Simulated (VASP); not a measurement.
# CrGe2N4 monolayer in VASP

Wanted: how CrGe2N4 monolayer relaxes, and what it costs to take an electron out.

Main program and level: VASP 6.6.1; PBE with D3(BJ), spin-polarised from a ferromagnetic start (one magnetic atom a cell); plane waves and PAW (N, Ge, Cr).

### 1. The starting structure

The cell holds 7 atoms: 4 N, 2 Ge and 1 Cr. Its edges and angles: a = 3.020 Å, b = 3.020 Å, c = 24.856 Å, α = 90.0°, β = 90.0°, γ = 120.0°. Vacuum lies along c.

Structure file:

```xyz
7
Lattice="3.0200 0.0000 0.0000 -1.5100 2.6154 0.0000 0.0000 0.0000 24.8555" Properties=species:S:1:pos:R:3
N     0.0000    0.0000    9.0000
N     0.0000    1.7436   11.4278
N     0.0000    1.7436   13.4278
N     0.0000    0.0000   15.8555
Ge    0.0000    1.7436    9.5878
Ge    0.0000    1.7436   15.2678
Cr    0.0000    0.0000   12.4278
```

### 2. Surface relaxation

The sheet's cell relaxes in its plane with the atoms, while the vacuum is kept.

Input file INCAR:

```
SYSTEM = CrGe2N4
PREC = Normal
ENCUT = 520
EDIFF = 1E-05
NELM = 120
ISMEAR = -1
SIGMA = 0.05
LREAL = .FALSE.
ALGO = Fast
GGA = PE
IVDW = 12
NBANDS = 27
ISPIN = 2
MAGMOM = 0 0 0 0 0 0 3
LMAXMIX = 4
LORBIT = 11
LWAVE = .FALSE.
LCHARG = .FALSE.
KPAR = 2
IBRION = 2
NSW = 40
ISIF = 3
EDIFFG = -0.02
POTIM = 0.4
IDIPOL = 3
LDIPOL = .TRUE.
DIPOL = 0.5 0.5 0.5
LATTICE_CONSTRAINTS = .TRUE. .TRUE. .FALSE.
```

Input file POSCAR:

```
CrGe2N4
1.0
    3.0200000000      0.0000000000      0.0000000000
   -1.5100000000      2.6153967194      0.0000000000
    0.0000000000      0.0000000000     24.8555282501
N Ge Cr
4 2 1
Direct
    0.0000000000      0.0000000000      0.3620924854
    0.3333333333      0.6666666667      0.4597675016
    0.3333333333      0.6666666667      0.5402324984
    0.0000000000      0.0000000000      0.6379075146
    0.3333333333      0.6666666667      0.3857397046
    0.3333333333      0.6666666667      0.6142602954
    0.0000000000      0.0000000000      0.5000000000
```

Input file KPOINTS:

```
Automatic mesh
0
Gamma
12 12 1
0 0 0
```

The projector-augmented-wave data sets are N, Ge and Cr (PBE family, release 64).

Launch:

```bash
mpirun -np 2 vasp_std
```

Output:

```text
[banner, memory and clock lines left out]
running    2 mpi-ranks, on    1 nodes
 distrk:  each k-point on    1 cores,    2 groups
 distr:  one band on    1 cores,    1 groups

 POSCAR found type information on POSCAR N GeCr
 POSCAR found :  3 types and       7 ions
 LDA part: xc-table for (Slater+PW92), standard interpolation
 POSCAR, INCAR and KPOINTS ok, starting setup
 FFT: planning ... GRIDC
 FFT: planning ... GRID_SOFT
 FFT: planning ... GRID
 WAVECAR not read
 entering main loop
       N       E                     dE             d eps       ncg     rms          rms(c)
DAV:   1     0.328201783170E+03    0.32820E+03   -0.13130E+04  2052   0.104E+03
DAV:   2     0.119894258894E+01   -0.32700E+03   -0.29683E+03  2528   0.261E+02
DAV:   3    -0.604404044431E+02   -0.61639E+02   -0.59813E+02  2986   0.126E+02
DAV:   4    -0.633443487505E+02   -0.29039E+01   -0.28574E+01  3005   0.337E+01
DAV:   5    -0.634240610734E+02   -0.79712E-01   -0.79275E-01  2898   0.474E+00    0.311E+01
RMM:   6    -0.675005085672E+02   -0.40764E+01   -0.89579E+01  2130   0.811E+01    0.636E+01
RMM:   7    -0.512317685424E+02    0.16269E+02   -0.14565E+01  2232   0.304E+01    0.106E+01
RMM:   8    -0.508789684870E+02    0.35280E+00   -0.36771E+00  2327   0.125E+01    0.711E+00
RMM:   9    -0.505712013950E+02    0.30777E+00   -0.62018E-01  2222   0.520E+00    0.358E+00
RMM:  10    -0.500916855926E+02    0.47952E+00   -0.63013E-01  2190   0.400E+00    0.199E+00
RMM:  11    -0.501244099699E+02   -0.32724E-01   -0.11083E-01  2230   0.183E+00    0.158E+00
RMM:  12    -0.503417912999E+02   -0.21738E+00   -0.49720E-02  2205   0.113E+00    0.136E+00
RMM:  13    -0.506262200605E+02   -0.28443E+00   -0.91689E-02  2187   0.132E+00    0.102E+00
RMM:  14    -0.508700770596E+02   -0.24386E+00   -0.13848E-01  2296   0.152E+00    0.514E-01
RMM:  15    -0.509640293132E+02   -0.93952E-01   -0.56063E-02  2242   0.100E+00    0.285E-01
RMM:  16    -0.510639293408E+02   -0.99900E-01   -0.19420E-02  2292   0.594E-01    0.205E-01
RMM:  17    -0.511185844099E+02   -0.54655E-01   -0.72050E-03  2294   0.344E-01    0.112E-01
RMM:  18    -0.511285714785E+02   -0.99871E-02   -0.27103E-03  2183   0.207E-01    0.830E-02
RMM:  19    -0.511329545267E+02   -0.43830E-02   -0.17602E-03  2165   0.151E-01    0.520E-02
RMM:  20    -0.511348741771E+02   -0.19197E-02   -0.56734E-04  2140   0.870E-02    0.354E-02
RMM:  21    -0.511374699986E+02   -0.25958E-02   -0.26162E-04  1973   0.682E-02    0.213E-02
RMM:  22    -0.511398018605E+02   -0.23319E-02   -0.10665E-04  1754   0.464E-02    0.130E-02
RMM:  23    -0.511409952308E+02   -0.11934E-02   -0.43775E-05  1601   0.313E-02    0.841E-03
RMM:  24    -0.511416589222E+02   -0.66369E-03   -0.19622E-05  1505   0.225E-02    0.685E-03
RMM:  25    -0.511419052433E+02   -0.24632E-03   -0.75659E-06  1432   0.148E-02    0.279E-03
RMM:  26    -0.511420927368E+02   -0.18749E-03   -0.38093E-06  1336   0.107E-02    0.199E-03
RMM:  27    -0.511422243926E+02   -0.13166E-03   -0.26556E-06  1193   0.874E-03    0.157E-03
RMM:  28    -0.511422717974E+02   -0.47405E-04   -0.12480E-06  1053   0.678E-03    0.105E-03
RMM:  29    -0.511423046711E+02   -0.32874E-04   -0.73703E-07   948   0.535E-03    0.814E-04
RMM:  30    -0.511423269551E+02   -0.22284E-04   -0.42345E-07   919   0.473E-03    0.511E-04
RMM:  31    -0.511423441238E+02   -0.17169E-04   -0.24994E-07   848   0.400E-03    0.300E-04
RMM:  32    -0.511423479964E+02   -0.38726E-05   -0.13232E-07   749   0.358E-03
   1 F= -.52630695E+02 E0= -.52626253E+02  d E =-.526307E+02  mag=     0.4510
 curvature:   0.00 expect dE= 0.000E+00 dE for cont linesearch  0.000E+00
 trial: gam= 0.00000 g(F)=  0.287E+00 g(S)=  0.251E-01 ort = 0.000E+00 (trialstep = 0.100E+01)
 search vector abs. value=  0.312E+00
 bond charge predicted
       N       E                     dE             d eps       ncg     rms          rms(c)
DAV:   1    -0.512958673854E+02   -0.15352E+00   -0.36697E+01  2082   0.370E+01    0.210E+00
RMM:   2    -0.513352990194E+02   -0.39432E-01   -0.75859E-01  2179   0.615E+00    0.168E+00
RMM:   3    -0.513446479817E+02   -0.93490E-02   -0.19754E-01  2388   0.319E+00    0.120E+00
RMM:   4    -0.513243555436E+02    0.20292E-01   -0.45869E-02  2195   0.170E+00    0.624E-01
RMM:   5    -0.513196108225E+02    0.47447E-02   -0.12805E-02  2217   0.668E-01    0.289E-01
RMM:   6    -0.513162448007E+02    0.33660E-02   -0.29927E-03  2339   0.306E-01    0.203E-01
RMM:   7    -0.513129869586E+02    0.32578E-02   -0.85097E-04  2244   0.143E-01    0.152E-01
RMM:   8    -0.513115887903E+02    0.13982E-02   -0.67210E-04  2139   0.122E-01    0.108E-01
RMM:   9    -0.513171359985E+02   -0.55472E-02   -0.26381E-04  2168   0.860E-02    0.779E-02
RMM:  10    -0.513274245057E+02   -0.10289E-01   -0.57981E-04  2140   0.921E-02    0.424E-02
RMM:  11    -0.513349915457E+02   -0.75670E-02   -0.40371E-04  2123   0.756E-02    0.193E-02
RMM:  12    -0.513370138389E+02   -0.20223E-02   -0.10683E-04  1829   0.464E-02    0.973E-03
RMM:  13    -0.513376520406E+02   -0.63820E-03   -0.32445E-05  1545   0.327E-02    0.604E-03
RMM:  14    -0.513379375605E+02   -0.28552E-03   -0.18763E-05  1470   0.201E-02    0.363E-03
RMM:  15    -0.513380248495E+02   -0.87289E-04   -0.12230E-05  1413   0.140E-02    0.280E-03
RMM:  16    -0.513380616809E+02   -0.36831E-04   -0.34286E-06  1228   0.102E-02    0.182E-03
RMM:  17    -0.513381024489E+02   -0.40768E-04   -0.31394E-06  1164   0.765E-03    0.139E-03
RMM:  18    -0.513381757047E+02   -0.73256E-04   -0.25576E-06  1032   0.722E-03    0.129E-03
RMM:  19    -0.513382110971E+02   -0.35392E-04   -0.10649E-06   859   0.580E-03    0.707E-04
RMM:  20    -0.513382560470E+02   -0.44950E-04   -0.10810E-06   883   0.523E-03    0.582E-04
RMM:  21    -0.513382704676E+02   -0.14421E-04   -0.48886E-07   810   0.488E-03    0.555E-04
RMM:  22    -0.513382764042E+02   -0.59366E-05   -0.27559E-07   672   0.373E-03
   2 F= -.52840259E+02 E0= -.52837238E+02  d E =-.209564E+00  mag=     0.2104
[... from here on, the cycles between the ionic steps are left out ...]
   3 F= -.52863053E+02 E0= -.52859552E+02  d E =-.232358E+00  mag=     0.0797
   4 F= -.52997851E+02 E0= -.52994573E+02  d E =-.134798E+00  mag=     0.0004
   5 F= -.53080018E+02 E0= -.53077874E+02  d E =-.216965E+00  mag=     0.0001
   6 F= -.53176239E+02 E0= -.53174351E+02  d E =-.962209E-01  mag=     0.0000
   7 F= -.53217729E+02 E0= -.53216132E+02  d E =-.137711E+00  mag=     0.0000
   8 F= -.53217808E+02 E0= -.53216205E+02  d E =-.137790E+00  mag=     0.0000
   9 F= -.53228341E+02 E0= -.53226858E+02  d E =-.105329E-01  mag=     0.0000
  10 F= -.53232309E+02 E0= -.53230994E+02  d E =-.145005E-01  mag=     0.0000
  11 F= -.53232529E+02 E0= -.53231172E+02  d E =-.147207E-01  mag=     0.0000
  12 F= -.53232519E+02 E0= -.53231155E+02  d E =-.147107E-01  mag=     0.0000
  13 F= -.53233205E+02 E0= -.53231741E+02  d E =-.685695E-03  mag=     0.0000
  14 F= -.53233225E+02 E0= -.53231740E+02  d E =-.706538E-03  mag=    -0.0000
 curvature:  -0.34 expect dE=-0.683E-04 dE for cont linesearch -0.131E-07
 trial: gam= 0.12785 g(F)=  0.197E-03 g(S)=  0.663E-05 ort =-0.948E-05 (trialstep = 0.555E+00)
 search vector abs. value=  0.239E-03
 bond charge predicted
       N       E                     dE             d eps       ncg     rms          rms(c)
DAV:   1    -0.517533434233E+02    0.12056E-04   -0.31489E-03  2237   0.345E-01    0.207E-02
RMM:   2    -0.517533456421E+02   -0.22188E-05   -0.52999E-05  1798   0.572E-02
  15 F= -.53233307E+02 E0= -.53231787E+02  d E =-.812047E-04  mag=     0.0000
 trial-energy change:   -0.000081  1 .order   -0.000076   -0.000112   -0.000039
 step:   0.8516(harm=  0.8516)  dis= 0.00155  next Energy=   -53.233312 (dE=-0.861E-04)
 reached required accuracy - stopping structural energy minimisation
```

Wall time 5.7 min (2 MPI ranks of Intel Xeon 6975P-C (Granite Rapids), shared host); peak memory 0.71 GiB.

Lines that name or quote the potential files are left out of all logs, and their timing lines are given in words.

From OUTCAR (step 2):

```text
ion  position               nearest neighbor table
   1  0.000  0.000  0.362-   5 1.84   5 1.84   5 1.84
   2  0.333  0.667  0.460-   5 1.84   7 2.01   7 2.01   7 2.01
   3  0.333  0.667  0.540-   6 1.84   7 2.01   7 2.01   7 2.01
   4  0.000  0.000  0.638-   6 1.84   6 1.84   6 1.84
   5  0.333  0.667  0.386-   2 1.84   1 1.84   1 1.84   1 1.84
   6  0.333  0.667  0.614-   3 1.84   4 1.84   4 1.84   4 1.84
   7  0.000  0.000  0.500-   2 2.01   3 2.01   2 2.01   3 2.01   2 2.01   3 2.01

  LATTYP: Found a hexagonal cell.
 ALAT       =     3.0200000000
 C/A-ratio  =     8.2303073676

 Subroutine GETGRP returns: Found 12 space group operations
 (whereof 12 operations were pure point group operations)

The static configuration has the point symmetry D_3h.

 Found     19 irreducible k-points:

   k-points           NKPTS =     19   k-points in BZ     NKDIM =     19   number of bands    NBANDS=     27

   dimension x,y,z NGX =    18 NGY =   18 NGZ =  140
   dimension x,y,z NGXF=    36 NGYF=   36 NGZF=  280

   ENCUT  =  520.0 eV  38.22 Ry    6.18 a.u.   5.62  5.62 46.21*2*pi/ulx,y,z

   NELECT =      34.0000    total number of electrons

 k-points in reciprocal lattice and weights: Automatic mesh
   0.00000000  0.00000000  0.00000000       0.007
   0.08333333  0.00000000  0.00000000       0.042
   0.16666667 -0.00000000  0.00000000       0.042
   0.25000000  0.00000000  0.00000000       0.042
   0.33333333 -0.00000000  0.00000000       0.042
   0.41666667  0.00000000  0.00000000       0.042
   0.50000000  0.00000000  0.00000000       0.021
   0.08333333  0.08333333  0.00000000       0.042
   0.16666667  0.08333333  0.00000000       0.083
[...]
0.33333333  0.25000000  0.00000000       0.083
   0.33333333  0.33333333  0.00000000       0.014

 Edisp (eV)   -1.47988

 dipolmoment           0.000000      0.000000      0.000000 electrons x Angstroem

 average (electrostatic) potential at core
       1 -70.1645       2 -70.2197       3 -70.2197       4 -70.1645       5 -38.3438
       6 -38.3438       7 -50.9327

 E-fermi :  -1.1325

 spin component 1
 k-point     1 :       0.0000    0.0000    0.0000
  band No.  band energies     occupation
    ...
     13      -3.6782      1.00000
     14      -3.3284      1.00000
     15      -3.3284      1.00000
     16      -2.6877      1.00000
     17      -1.2494      0.91197
     18       0.6307      0.00000
     19       0.6307      0.00000
     20       0.9223      0.00000
     21       0.9223      0.00000
     22       1.0959      0.00000
    ...

 k-point     2 :       0.0833    0.0000    0.0000
  band No.  band energies     occupation
    ...
     13      -3.8178      1.00000
     14      -3.5405      1.00000
     15      -3.4343      1.00000
     16      -2.5559      1.00000
     17      -1.2515      0.91521
     18       0.4465      0.00000
     19       0.5893      0.00000
     20       0.7426      0.00000
     21       0.8334      0.00000
     22       1.6403      0.00000
    ...

 k-point     3 :       0.1667   -0.0000    0.0000
  band No.  band energies     occupation
    ...
     13      -4.1191      1.00000
     14      -3.8392      1.00000
     15      -3.7041      1.00000
     16      -2.5977      1.00000
     17      -1.4916      0.99924
     18       0.2888      0.00000
     19       0.3329      0.00000
     20       0.5897      0.00000
     21       1.0137      0.00000
     22       2.3160      0.00000
    ...

 k-point     4 :       0.2500    0.0000    0.0000
  band No.  band energies     occupation
    ...
     13      -4.1801      1.00000
     14      -4.1339      1.00000
     15      -4.0330      1.00000
     16      -2.8677      1.00000
     17      -1.8690      1.00000
     18       0.1458      0.00000
     19       0.2527      0.00000
     20       0.3891      0.00000
     21       1.3232      0.00000
     22       2.6288      0.00000
    ...

 k-point     5 :       0.3333   -0.0000    0.0000
  band No.  band energies     occupation
    ...
     13      -4.3261      1.00000
     14      -4.0639      1.00000
     15      -3.8508      1.00000
     16      -3.1878      1.00000
     17      -2.0934      1.00000
     18      -0.0981      0.00000
     19      -0.0729      0.00000
     20       0.6338      0.00000
     21       1.5817      0.00000
     22       2.3802      0.00000
    ...

 k-point     6 :       0.4167    0.0000    0.0000
  band No.  band energies     occupation
    ...
     13      -4.4650      1.00000
     14      -3.8588      1.00000
     15      -3.5813      1.00000
     16      -3.4678      1.00000
     17      -2.1237      1.00000
     18      -0.3746      0.00000
     19      -0.3164      0.00000
     20       0.8608      0.00000
     21       1.7459      0.00000
     22       1.9655      0.00000
    ...

 Edisp (eV)   -1.47996

  Total       0.04038     0.04038    -0.11225     0.00000    -0.00000     0.00000
  in kB       0.34354     0.34354    -0.95495     0.00000    -0.00000     0.00000
  external pressure =       -0.09 kB  Pullay stress =        0.00 kB

  energy-cutoff  :      520.00
  volume of cell :      188.33
      direct lattice vectors                 reciprocal lattice vectors
     2.957881697  0.000000000  0.000000000     0.338079782  0.195190453  0.000000000
    -1.478940848  2.561600691  0.000000000     0.000000000  0.390380907  0.000000000
     0.000000000  0.000000000 24.855528250     0.000000000  0.000000000  0.040232498

 POSITION                                       TOTAL-FORCE (eV/Angst)
 -----------------------------------------------------------------------------------
      0.00000      0.00000      8.71481        -0.000000      0.000000      0.001423
     -0.00000      1.70773     11.30905         0.000000      0.000000      0.001216
     -0.00000      1.70773     13.54648         0.000000     -0.000000     -0.001216
     -0.00000      0.00000     16.14071        -0.000000      0.000000     -0.001423
     -0.00000      1.70773      9.41223         0.000000     -0.000000      0.018237
     -0.00000      1.70773     15.44330        -0.000000     -0.000000     -0.018237
     -0.00000      0.00000     12.42776        -0.000000      0.000000      0.000000
 -----------------------------------------------------------------------------------
    total drift:                                0.000002     -0.000001     -0.000000

  FREE ENERGIE OF THE ION-ELECTRON SYSTEM (eV)
  ---------------------------------------------------
  free  energy   TOTEN  =       -53.2333067029 eV

  energy  without entropy=      -53.2302680524  energy(sigma->0) =      -53.23178738

 reached required accuracy - stopping structural energy minimisation

 vacuum level on the upper side and lower side of the slab         4.523         4.523

 total charge
# of ion       s       p       d       tot
------------------------------------------
    1        1.263   2.512   0.000   3.775
    2        1.258   2.407   0.000   3.665
    3        1.258   2.407   0.000   3.665
    4        1.263   2.512   0.000   3.775
    5        1.030   1.371   0.325   2.727
    6        1.030   1.371   0.325   2.727
    7        0.434   0.736   4.356   5.526
--------------------------------------------------
tot          7.536  13.316   5.006  25.858

 magnetization (x)
# of ion       s       p       d       tot
------------------------------------------
    1       -0.000   0.000   0.000   0.000
    2       -0.000  -0.000   0.000  -0.000
    3       -0.000  -0.000   0.000  -0.000
    4       -0.000   0.000   0.000   0.000
    5        0.000  -0.000  -0.000  -0.000
    6        0.000  -0.000  -0.000  -0.000
    7        0.000  -0.000  -0.000  -0.000
--------------------------------------------------
tot          0.000   0.000  -0.000  -0.000

[... 1 further part left out ...]
```

The moments of the start collapse, so the state is non-magnetic; other starts or orders were not tried. The gap is read on the k-mesh alone, so it is an upper bound where the band edges lie off the mesh. LASPH is off, so gradient terms of the non-spherical density inside the spheres are left out; for open d or f shells this can shift gaps and moments. The data sets Ge and Cr keep the semicore shell frozen, which is cheaper and a little less accurate. The run keeps the 12 symmetry operations of its start, so it cannot find a distortion of lower symmetry.

The steps of the relaxation:

```
step  energy less that of the first step (eV)  largest force (eV/Å)  pressure (GPa)  volume (Å³)
   1                                   0.0000                1.4897            2.93       196.32
   2                                  -0.2096                1.1450            3.36       193.07
   3                                  -0.2324                1.3225            3.64       191.82
   4                                  -0.3672                1.1900            3.26       190.44
   5                                  -0.4493                1.3373            2.89       188.07
   6                                  -0.5455                0.8238            1.12       189.25
   7                                  -0.5870                0.3448           -0.99       190.77
   8                                  -0.5871                0.3611           -0.95       190.72
   9                                  -0.5976                0.1811           -0.53       189.62
  10                                  -0.6016                0.1833            0.01       188.13
  11                                  -0.6018                0.1660           -0.04       188.41
  12                                  -0.6018                0.1647           -0.06       188.47
  13                                  -0.6025                0.0372           -0.05       188.34
  14                                  -0.6025                0.0479           -0.05       188.32
  15                                  -0.6026                0.0182           -0.01       188.33
```

```
cell as run  before  after  change
      a (Å)   3.020  2.958  -2.1 %
      b (Å)   3.020  2.958  -2.1 %
```

The atoms that moved most (Å, along periodic axes as changes of fractional coordinates times the final cell, across vacuum about the mean position):

```
atom     dx     dy      dz  length
  N4  0.000  0.000   0.285   0.285
  N1  0.000  0.000  -0.285   0.285
 Ge5  0.000  0.000  -0.176   0.176
 Ge6  0.000  0.000   0.176   0.176
  N2  0.000  0.000  -0.119   0.119
  N3  0.000  0.000   0.119   0.119
```

The relaxed structure:

```xyz
7
Lattice="2.9579 0.0000 0.0000 -1.4789 2.5616 0.0000 0.0000 0.0000 24.8555" Properties=species:S:1:pos:R:3
N     0.0000    0.0000    8.7148
N     0.0000    1.7077   11.3090
N     0.0000    1.7077   13.5465
N     0.0000    0.0000   16.1407
Ge    0.0000    1.7077    9.4122
Ge    0.0000    1.7077   15.4433
Cr    0.0000    0.0000   12.4278
```

This step gave:

```yaml
electronic_cycles: 164
electrons: 34
free_energy_toten: -53.2333 eV
energy_at_zero_smearing: -53.2318 eV
fermi_energy: -1.133 eV
labelled_metallic_from_the_levels_on_this_mesh: no
dipole_moment: 0, 0, 0 e·Å
gap_on_the_k_mesh: 0.1826 eV
least_direct_gap_on_the_k_mesh: 0.917 eV
```

The spin moment in the PAW sphere vanishes on all atoms.

The run ended after 15 ionic steps, 0.603 eV below its first step, once forces and stress met EDIFFG = -0.02.

Only the dipole across the slab is computed (IDIPOL = 3); zeros along the plane are no results.

(Part 1 of 4 ends here.)

[Lines on the potential files, build, host, timing and source positions are cut from VASP's logs without a mark.]

[Logs are printed without paths, hosts, clocks, repeated set-up lines and the standing remarks that a program may print on its own settings, such as how far it seeks lower states.]

[Hosts, paths, dates, database ids (printed as entryN), source tags and the programs' standing remarks are cut or masked in the printed files.]

[In band tables of VASP the shares of atoms and orbitals are scaled to a sum of 1 inside the atoms' spheres.]

[Runs that stopped without an error message from VASP are left out.]
